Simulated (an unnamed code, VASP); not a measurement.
# Cross-check of KTiS2 (alpha-NaFeO2 prototype) between VASP and the unnamed code, part 2 of 2

One calculation is typed for both programs; each brings its own data sets. How far apart do they land? The cell is invented: As first built, before any earlier steps moved the atoms or strained the cell (in the runner's words): alpha-NaFeO2 prototype, lattice guessed from radii. It may not be a known or stable phase. The cell is taken from a series of runs on this material, whose earlier steps may have relaxed, scaled, displaced or heated it; both programs get it as it stands.

VASP 6.6.1 and the unnamed code.

So far: Set-up; the unnamed code: relaxation of cell and atoms, PBE with D3(BJ), DFT+U.

### Step 3. VASP: relaxation of cell and atoms, PBE with D3(BJ), DFT+U

Level of this step: PBE with D3(BJ), DFT+U (Ti d 1.95 eV), spin-polarised from a ferromagnetic start; plane waves and PAW (K_sv, Ti_sv, S); invented cell (VASP).

The same cell, functional, mesh and smearing now go to VASP, with its own data sets.

Lines of VASP's logs that name or quote its potential files are left out.

The input, INCAR:

```
SYSTEM = KTiS2
PREC = Accurate
ENCUT = 500
EDIFF = 1E-07
NELM = 200
ISMEAR = -1
SIGMA = 0.05
LREAL = .FALSE.
ALGO = Normal
GGA = PE
IVDW = 12
NBANDS = 25
ISPIN = 2
MAGMOM = 0 0.82 -0.02 -0.02
LDAU = .TRUE.
LDAUTYPE = 2
LDAUL = -1 2 -1
LDAUU = 0 1.95 0
LDAUJ = 0 0 0
LDAUPRINT = 1
LASPH = .TRUE.
LMAXMIX = 4
LORBIT = 11
LWAVE = .FALSE.
LCHARG = .FALSE.
ISIF = 3
IBRION = 2
NSW = 80
EDIFFG = -0.005
GGA_COMPAT = .FALSE.
NELMIN = 4
KPAR = 2
```

The input, POSCAR:

```
KTiS2
1.0
    1.8101830000      1.0451100000      7.3615000000
   -1.8101830000      1.0451100000      7.3615000000
    0.0000000000     -2.0902190000      7.3615000000
K Ti S
1 1 2
Direct
    0.0000000000      0.0000000000      0.0000000000
    0.4999999203      0.4999999203      0.5000001595
    0.2599999585      0.2599999585      0.2600000829
    0.7399998820      0.7399998820      0.7400002360
```

The input, KPOINTS:

```
Automatic mesh
0
Gamma
7 7 7
0 0 0
```

Potentials, in the order of the species: K_sv, Ti_sv and S (PBE family, release 64).

Started as:

```
> mpirun -np 2 vasp_std
```

Numbers of over 12 decimals in the logs are rounded to 6 here.

Output:

```text
[banner, memory and clock lines left out]
running    2 mpi-ranks, on    1 nodes
 distrk:  each k-point on    1 cores,    2 groups
 distr:  one band on    1 cores,    1 groups

 POSCAR found type information on POSCAR K TiS
 POSCAR found :  3 types and       4 ions
 LDA part: xc-table for (Slater+PW92), standard interpolation
 POSCAR, INCAR and KPOINTS ok, starting setup
 FFT: planning ... GRIDC
 FFT: planning ... GRID_SOFT
 FFT: planning ... GRID
 WAVECAR not read
 entering main loop
       N       E                     dE             d eps       ncg     rms          rms(c)
DAV:   1     0.311337953489E+03    0.31134E+03   -0.14959E+04  4400   0.127E+03
DAV:   2     0.949024239746E+01   -0.30185E+03   -0.28623E+03  4621   0.372E+02
DAV:   3    -0.224483664396E+02   -0.31939E+02   -0.31316E+02  7395   0.107E+02
DAV:   4    -0.244101090393E+02   -0.19617E+01   -0.19412E+01  6356   0.221E+01
DAV:   5    -0.245088282529E+02   -0.98719E-01   -0.98667E-01  6468   0.389E+00    0.211E+01
DAV:   6    -0.201669702391E+02    0.43419E+01   -0.32801E+01  5816   0.336E+01    0.217E+01
DAV:   7    -0.192394076918E+02    0.92756E+00   -0.44330E+01  5779   0.438E+01    0.140E+01
DAV:   8    -0.173156651719E+02    0.19237E+01   -0.40881E+00  5199   0.103E+01    0.542E+00
DAV:   9    -0.167999022543E+02    0.51576E+00   -0.88677E-01  6292   0.610E+00    0.154E+00
DAV:  10    -0.168364662789E+02   -0.36564E-01   -0.19597E-01  6086   0.259E+00    0.184E+00
DAV:  11    -0.168542250242E+02   -0.17759E-01   -0.64857E-02  5839   0.164E+00    0.127E+00
DAV:  12    -0.168616829012E+02   -0.74579E-02   -0.19430E-02  5607   0.914E-01    0.102E+00
DAV:  13    -0.168548485057E+02    0.68344E-02   -0.52971E-02  5346   0.145E+00    0.344E-01
DAV:  14    -0.168551392317E+02   -0.29073E-03   -0.36603E-03  5184   0.437E-01    0.149E-01
[...]
DAV:  20    -0.168584188987E+02   -0.41448E-03   -0.52994E-03  5495   0.165E-01    0.753E-02
DAV:  21    -0.168585424446E+02   -0.12355E-03   -0.55905E-03  5647   0.225E-01    0.262E-02
DAV:  22    -0.168586071605E+02   -0.64716E-04   -0.63018E-04  5775   0.841E-02    0.167E-02
DAV:  23    -0.168586233873E+02   -0.16227E-04   -0.13583E-05  5103   0.313E-02    0.130E-02
DAV:  24    -0.168586243936E+02   -0.10063E-05   -0.53825E-06  6018   0.100E-02    0.840E-03
DAV:  25    -0.168586239361E+02    0.45751E-06   -0.68482E-06  5545   0.100E-02    0.201E-03
DAV:  26    -0.168586240035E+02   -0.67354E-07   -0.37383E-06  4979   0.609E-03    0.126E-03
DAV:  27    -0.168586240546E+02   -0.51122E-07   -0.25212E-07  3160   0.292E-03
   1 F= -.18304952E+02 E0= -.18298049E+02  d E =-.183050E+02  mag=     1.0039
[... from here on, the cycles between the ionic steps are left out ...]
   2 F= -.21429850E+02 E0= -.21429826E+02  d E =-.312490E+01  mag=     1.0000
   7 F= -.22668437E+02 E0= -.22668315E+02  d E =-.730603E-01  mag=     0.9999
   8 F= -.22682860E+02 E0= -.22682675E+02  d E =-.874833E-01  mag=     0.9997
   9 F= -.22688118E+02 E0= -.22688004E+02  d E =-.525869E-02  mag=     0.9998
  10 F= -.22688574E+02 E0= -.22688447E+02  d E =-.571389E-02  mag=     0.9998
  11 F= -.22690854E+02 E0= -.22690699E+02  d E =-.228002E-02  mag=     0.9997
  12 F= -.22690902E+02 E0= -.22690751E+02  d E =-.232828E-02  mag=     0.9997
  13 F= -.22690901E+02 E0= -.22690750E+02  d E =-.232717E-02  mag=     0.9997
 curvature:  -0.95 expect dE=-0.250E-04 dE for cont linesearch -0.650E-06
 ZBRENT: accuracy reached
 trial: gam=-0.01035 g(F)=  0.113E-05 g(S)=  0.251E-04 ort = 0.563E-04 (trialstep = 0.153E+01)
 search vector abs. value=  0.255E-04
 bond charge predicted
       N       E                     dE             d eps       ncg     rms          rms(c)
DAV:   1    -0.212276603803E+02   -0.77381E-03   -0.54801E-03  4731   0.677E-01    0.794E-02
DAV:   2    -0.212276056440E+02    0.54736E-04   -0.35934E-04  4805   0.143E-01    0.395E-02
DAV:   3    -0.212275804792E+02    0.25165E-04   -0.67956E-05  6339   0.542E-02    0.186E-02
DAV:   4    -0.212275786011E+02    0.18781E-05   -0.79343E-06  6590   0.166E-02    0.102E-02
DAV:   5    -0.212275779404E+02    0.66075E-06   -0.14893E-06  7100   0.759E-03    0.459E-03
DAV:   6    -0.212275775405E+02    0.39984E-06   -0.39199E-07  6301   0.344E-03    0.154E-03
DAV:   7    -0.212275774470E+02    0.93490E-07   -0.31703E-08  2592   0.138E-03
  14 F= -.22690926E+02 E0= -.22690778E+02  d E =-.255573E-04  mag=     0.9997
 trial-energy change:   -0.000026  1 .order   -0.000027   -0.000039   -0.000014
 step:   2.3987(harm=  2.3987)  dis= 0.00057  next Energy=   -22.690932 (dE=-0.307E-04)
 reached required accuracy - stopping structural energy minimisation
```

Hardware: 2 MPI ranks of Intel Xeon Platinum 8488C (Sapphire Rapids), shared host.

Parts of OUTCAR (step 3):

```text
ion  position               nearest neighbor table
   1  0.000  0.000  0.000-   4 2.64   4 2.64   3 2.64   3 2.64   3 2.64   4 2.64
   2  0.500  0.500  0.500-
   3  0.260  0.260  0.260-   1 2.64   1 2.64   1 2.64
   4  0.740  0.740  0.740-   1 2.64   1 2.64   1 2.64

  LATTYP: Found a trigonal (rhomboedric) cell.
 ALAT       =     7.6524963022
 COS(alpha) =     0.8880900440

 Subroutine GETGRP returns: Found 12 space group operations
 (whereof 12 operations were pure point group operations)

The static configuration has the point symmetry D_3d.

 Found     44 irreducible k-points:

   k-points           NKPTS =     44   k-points in BZ     NKDIM =     44   number of bands    NBANDS=     25

   dimension x,y,z NGX =    56 NGY =   56 NGZ =   56
   dimension x,y,z NGXF=   112 NGYF=  112 NGZF=  112

   ENCUT  =  500.0 eV  36.75 Ry    6.06 a.u.  13.95 13.95 13.95*2*pi/ulx,y,z

   NELECT =      33.0000    total number of electrons

 k-points in reciprocal lattice and weights: Automatic mesh
   0.00000000  0.00000000  0.00000000       0.003
   0.14285714 -0.00000000  0.00000000       0.017
   0.28571429  0.00000000  0.00000000       0.017
   0.42857143 -0.00000000  0.00000000       0.017
   0.14285714  0.14285714  0.00000000       0.017
   0.28571429  0.14285714  0.00000000       0.035
   0.42857143  0.14285714  0.00000000       0.035
  -0.42857143  0.14285714 -0.00000000       0.035
  -0.28571429  0.14285714  0.00000000       0.035
[...]
0.42857143  0.42857143  0.42857143       0.006
  -0.42857143  0.42857143  0.42857143       0.017

 Edisp (eV)   -1.46401

atom =   2  type =  2  l = 2

 onsite density matrix

spin component  1

  0.1255  0.0000 -0.0000  0.0543 -0.0000
  0.0000  0.1749  0.0000 -0.0000  0.0543
 -0.0000  0.0000  0.7067  0.0000  0.0000
  0.0543 -0.0000  0.0000  0.1749 -0.0000
 -0.0000  0.0543  0.0000 -0.0000  0.1255

spin component  2

  0.0978  0.0000 -0.0000  0.0654 -0.0000
  0.0000  0.1255 -0.0000 -0.0000  0.0654
 -0.0000 -0.0000  0.0300  0.0000 -0.0000
  0.0654 -0.0000  0.0000  0.1255 -0.0000
 -0.0000  0.0654 -0.0000 -0.0000  0.0978

 occupancies and eigenvectors

  o =  0.0300  v =  0.0000  0.0000  0.0000  0.0000  0.0000  0.0000 -0.0000 -1.0000  0.0000  0.0000      0.0000  0.0000  0.0000  0.0000  0.0000  0.0000  0.0000  0.0000  0.0000  0.0000
  o =  0.0448  v =  0.0000  0.0000  0.0000  0.0000  0.0000 -0.7769  0.0000 -0.0000  0.6296 -0.0000      0.0000  0.0000  0.0000  0.0000  0.0000  0.0000  0.0000  0.0000  0.0000  0.0000
  o =  0.0448  v =  0.0000  0.0000  0.0000  0.0000  0.0000  0.0000 -0.6296  0.0000  0.0000  0.7769      0.0000  0.0000  0.0000  0.0000  0.0000  0.0000  0.0000  0.0000  0.0000  0.0000
  o =  0.0906  v = -0.8409  0.0000 -0.0000  0.5412 -0.0000  0.0000  0.0000  0.0000  0.0000  0.0000      0.0000  0.0000  0.0000  0.0000  0.0000  0.0000  0.0000  0.0000  0.0000  0.0000
  o =  0.0906  v =  0.0000 -0.5412  0.0000  0.0000  0.8409  0.0000  0.0000  0.0000  0.0000  0.0000      0.0000  0.0000  0.0000  0.0000  0.0000  0.0000  0.0000  0.0000  0.0000  0.0000
  o =  0.1785  v =  0.0000  0.0000  0.0000  0.0000  0.0000  0.0000  0.7769 -0.0000  0.0000  0.6296      0.0000  0.0000  0.0000  0.0000  0.0000  0.0000  0.0000  0.0000  0.0000  0.0000
  o =  0.1785  v =  0.0000  0.0000  0.0000  0.0000  0.0000 -0.6296  0.0000  0.0000 -0.7769  0.0000      0.0000  0.0000  0.0000  0.0000  0.0000  0.0000  0.0000  0.0000  0.0000  0.0000
  o =  0.2099  v =  0.0000 -0.8409  0.0000 -0.0000 -0.5412  0.0000  0.0000  0.0000  0.0000  0.0000      0.0000  0.0000  0.0000  0.0000  0.0000  0.0000  0.0000  0.0000  0.0000  0.0000
  o =  0.2099  v = -0.5412  0.0000  0.0000 -0.8409  0.0000  0.0000  0.0000  0.0000  0.0000  0.0000      0.0000  0.0000  0.0000  0.0000  0.0000  0.0000  0.0000  0.0000  0.0000  0.0000
  o =  0.7067  v =  0.0000  0.0000  1.0000  0.0000  0.0000  0.0000  0.0000  0.0000  0.0000  0.0000      0.0000  0.0000  0.0000  0.0000  0.0000  0.0000  0.0000  0.0000  0.0000  0.0000

 average (electrostatic) potential at core
       1 -32.8030       2 -76.9599       3 -86.3413       4 -86.3413

 E-fermi :   5.3131

 spin component 1
 k-point     1 :       0.0000    0.0000    0.0000
  band No.  band energies     occupation
    ...
     13       1.7352      1.00000
     14       3.2633      1.00000
     15       3.8878      1.00000
     16       3.8878      1.00000
     17       4.7579      0.99998
     18       5.5625      0.00677
     19       5.5625      0.00677
     20       7.5875      0.00000
     21       7.5875      0.00000
     22       7.6703      0.00000
    ...

 k-point     2 :       0.1429   -0.0000    0.0000
  band No.  band energies     occupation
    ...
     13       1.7971      1.00000
     14       2.7362      1.00000
     15       3.3297      1.00000
     16       3.4704      1.00000
     17       4.8606      0.99988
     18       5.7433      0.00018
     19       5.9043      0.00001
     20       7.2248      0.00000
     21       7.5574      0.00000
     22       8.2031      0.00000
    ...

 k-point     3 :       0.2857    0.0000    0.0000
  band No.  band energies     occupation
    ...
     13       1.3187      1.00000
     14       1.9278      1.00000
     15       2.8791      1.00000
     16       2.9606      1.00000
     17       4.7428      0.99999
     18       5.9390      0.00000
     19       6.1539      0.00000
     20       7.2326      0.00000
     21       7.7318      0.00000
     22       8.8680      0.00000
    ...

 k-point     4 :       0.4286   -0.0000    0.0000
  band No.  band energies     occupation
    ...
     13       1.5432      1.00000
     14       2.0138      1.00000
     15       2.2453      1.00000
     16       2.5501      1.00000
     17       4.5730      1.00000
     18       5.9460      0.00000
     19       6.1634      0.00000
     20       7.8569      0.00000
     21       7.9854      0.00000
     22       8.4293      0.00000
    ...

 k-point     5 :       0.1429    0.1429    0.0000
  band No.  band energies     occupation
    ...
     13       1.8083      1.00000
     14       2.7481      1.00000
     15       3.2510      1.00000
     16       3.4428      1.00000
     17       4.9054      0.99971
     18       5.7096      0.00036
     19       5.8940      0.00001
     20       7.2798      0.00000
     21       7.6381      0.00000
     22       8.1926      0.00000
    ...

 k-point     6 :       0.2857    0.1429    0.0000
  band No.  band energies     occupation
    ...
     13       1.6576      1.00000
     14       1.8609      1.00000
     15       2.7564      1.00000
     16       3.1304      1.00000
     17       4.9318      0.99951
     18       5.9496      0.00000
     19       6.0717      0.00000
     20       7.2571      0.00000
     21       7.4418      0.00000
     22       8.8757      0.00000
    ...

 Edisp (eV)   -1.46335

  Total       0.00831     0.00831    -0.01371     0.00000    -0.00000     0.00000
  in kB       0.15943     0.15943    -0.26308     0.00000    -0.00000     0.00000
  external pressure =        0.02 kB  Pullay stress =        0.00 kB

  energy-cutoff  :      500.00
  volume of cell :       83.48
      direct lattice vectors                 reciprocal lattice vectors
     1.831108305  1.057191233  7.186857622     0.273058671  0.157650493  0.046380949
    -1.831108305  1.057191233  7.186857622    -0.273058671  0.157650493  0.046380949
    -0.000000000 -2.114381458  7.186857621     0.000000000 -0.315300987  0.046380972

 POSITION                                       TOTAL-FORCE (eV/Angst)
 -----------------------------------------------------------------------------------
     -0.00000      0.00000      0.00000        -0.000000     -0.000000      0.000000
     -0.00000     -0.00000     10.78029         0.000000      0.000000      0.000000
     -0.00000     -0.00000      4.96651        -0.000000      0.000000      0.000157
     -0.00000      0.00000     16.59406         0.000000     -0.000000     -0.000157
 -----------------------------------------------------------------------------------
    total drift:                                0.000000      0.001431     -0.000001

  FREE ENERGIE OF THE ION-ELECTRON SYSTEM (eV)
  ---------------------------------------------------
  free  energy   TOTEN  =       -22.6909263880 eV

  energy  without entropy=      -22.6906292351  energy(sigma->0) =      -22.69077781

 reached required accuracy - stopping structural energy minimisation

 total charge
# of ion       s       p       d       tot
------------------------------------------
    1        1.966   5.587   0.048   7.602
    2        2.161   6.132   1.765  10.058
    3        1.324   2.464   0.000   3.787
    4        1.324   2.464   0.000   3.787
--------------------------------------------------
tot          6.774  16.647   1.813  25.234

 magnetization (x)
# of ion       s       p       d       tot
------------------------------------------
    1        0.001  -0.000   0.002   0.002
    2        0.011   0.008   0.826   0.845
    3       -0.002  -0.023   0.000  -0.025
    4       -0.002  -0.023   0.000  -0.025
--------------------------------------------------
tot          0.008  -0.038   0.828   0.798

[... 6 further parts left out ...]
```

CONTCAR:

```
KTiS2
   1.00000000000000
     1.8311083045651659    1.0571912332222506    7.1868576223355998
    -1.8311083045651659    1.0571912332222506    7.1868576223355998
    -0.0000000000000000   -2.1143814584861844    7.1868576213706561
  K               Ti              S
     1     1     2
Direct
     0.0000000000000000    0.0000000000000000    0.0000000000000000
     0.4999999202999987    0.4999999202999987    0.5000001594999972
     0.2303513867478187    0.2303513867478187    0.2303515108268654
     0.7696484537521840    0.7696484537521840    0.7696488080731342
```

The cell holds one magnetic atom, so no antiferromagnetic order fits into it. The gap is read on the k-mesh alone, so it is an upper bound where the band edges lie off the mesh. The run keeps the 12 symmetry operations of its start, so it cannot find a distortion of lower symmetry.

### Step 4. Side by side

Known differences besides the potentials themselves: VASP starts from the moments at which the unnamed code ended; U acts on the PAW sphere in VASP and on atomic orbitals in the unnamed code, so only states and trends compare; the cutoff is 420 eV in the unnamed code and 500 eV in VASP; site moments are counted in spheres of each program's own size. Total energies have different zeros and are not compared.

Compared:

```
                                         quantity  unnamed  VASP  difference
                                      volume (Å³)   84.33  83.48     +1.02 %
edge a after relaxation, in the typed setting (Å)   7.457  7.491     -0.46 %
                                total moment (μB)    1.00   1.00        0.00
                               moment on Ti2 (μB)    0.82   0.84       -0.03
```

### Step 5. What came out

```
difference in volume (relaxation of cell and atoms, PBE with D3(BJ), DFT+U) : 1.0 %
```

What this shows: The difference in volume is 1.0 % (relaxation of cell and atoms, PBE with D3(BJ), DFT+U). How closely two codes agree says nothing of how well the functional describes the real material.

[Lines on the potential files, build, host, timing and source positions are cut from VASP's logs without a mark.]

[Logs are printed without paths, hosts, clocks, repeated set-up lines and the standing remarks that a program may print on its own settings, such as how far it seeks lower states.]

[Hosts, paths, dates, database ids (printed as entryN), source tags and the programs' standing remarks are cut or masked in the printed files.]

[VASP runs that did not converge can be left out without a line of their own.]
